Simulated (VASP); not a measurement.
Write the native input for VASP 6.6.1 that does the following.

```yaml
Task: relaxation of cell and atoms
Functional: PBE
Potentials_or_basis: VASP PAW PBE potentials, release 64 (Ca_sv, Ti_sv, N)
Cutoff: 520 eV
k_mesh: 5 × 5 × 5
Occupations: gaussian, width 0.15 eV
Spin: no spin polarisation
Further_INCAR_settings: PREC = Normal; ALGO = Fast; EDIFF = 0.0001; IBRION = 2; EDIFFG = -0.08; NSW = 24; ISIF = 3
```

The structure of Ca2TiN2 lies in POSCAR:

```
Ca2TiN2
1.0
   -1.9804442000      1.9804442000      4.9372182300
    1.9804442000     -1.9804442000      4.9372182300
    1.9804442000      1.9804442000     -4.9372182300
Ca Ti N
2 1 2
Direct
    0.7500000000      0.2500000000      0.5000000000
    0.2500000000      0.7500000000      0.5000000000
    0.0000000000      0.0000000000      0.0000000000
    0.3750000000      0.3750000000      0.0000000000
    0.6250000000      0.6250000000      0.0000000000
```

The cell was built by a generator and needn't be a form met in nature.

These files were run (other wordings do the same):

INCAR

```
  PREC = Normal
  ENCUT = 520
  EDIFF = 1E-4
  ISMEAR = 0
  SIGMA = 0.15
  LREAL = False
  LASPH = True
  NELM = 60
  ALGO = Fast
  ISIF = 3
  LWAVE = False
  LCHARG = False
  GGA = PE
  IBRION = 2
  NSW = 24
  EDIFFG = -0.08
```

KPOINTS

```
Automatic mesh
0
Gamma
  5 5 5
```

Potentials or basis: VASP PAW PBE potentials, release 64 (Ca_sv, Ti_sv, N).

Launch:

```sh
$ cat potpaw_PBE.64/Ca_sv/POTCAR potpaw_PBE.64/Ti_sv/POTCAR potpaw_PBE.64/N/POTCAR > POTCAR
$ mpirun -np 1 vasp_std > vasp.out
```

Results of the run:

```yaml
Relaxed_volume: 15.67 Å³/atom
Relaxed_cell: a = 6.163 Å, b = 6.163 Å, c = 6.163 Å, α = 144.54°, β = 144.54°, γ = 51.02°
Space_group_after_relaxing_to_0.05_Å: I4/mmm (No. 139)
Energy_gained_by_relaxing: 117.9 meV/atom
Ionic_steps: 9
Pressure_after_relaxing: -0.1 GPa
Largest_force_after_relaxing: 0.028 eV/Å
Band_gap_on_the_k_mesh: none (metal or under the smearing width)
```

Caveat: the k mesh is coarse (spacing up to 0.45 Å⁻¹), so the values aren't converged; the relaxation stopped at a loose force limit of 0.08 eV/Å, so its end isn't a converged minimum.

Wall time 6.4 min on 1 thread of Intel(R) Xeon(R) Platinum 8259CL CPU @ 2.50GHz (Skylake/Cascade Lake), on a shared host, peak memory 0.21 GiB.
